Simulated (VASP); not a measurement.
OSZICAR of a VASP run on CuCl:

File OSZICAR:
```
       N       E                     dE             d eps       ncg     rms          rms(c)
DAV:   1    -0.506997573706E+02   -0.50700E+02   -0.59942E-05  2068   0.208E-01    0.157E-02
DAV:   2    -0.506997538459E+02    0.35247E-05   -0.57358E-05  1952   0.257E-01    0.826E-03
DAV:   3    -0.506997528967E+02    0.94921E-06   -0.63753E-06  1508   0.818E-02    0.359E-03
DAV:   4    -0.506997530633E+02   -0.16655E-06   -0.11598E-06  1064   0.206E-02
   1 F= -.50699753E+02 E0= -.50699753E+02  d E =-.101031E-16
```

### Question
Which electronic solver shows in the log?

### Answer
It is blocked Davidson (ALGO = Normal, or the opening steps of other solvers). The INCAR had ALGO = Normal.

### Question
Can the final energy be trusted as converged?

### Answer
The calculation finished and met its thresholds. It stopped with EDIFF = 1E-6, NELM = 100 (PBE GGA, plane waves, VASP's PBE PAW potentials (set 64)). This is a static run with the atoms held fixed, so its convergence is electronic only and doesn't show that the geometry is relaxed.

The cell is a thin slab with vacuum, built from CuCl (zinc blende): (110) face.
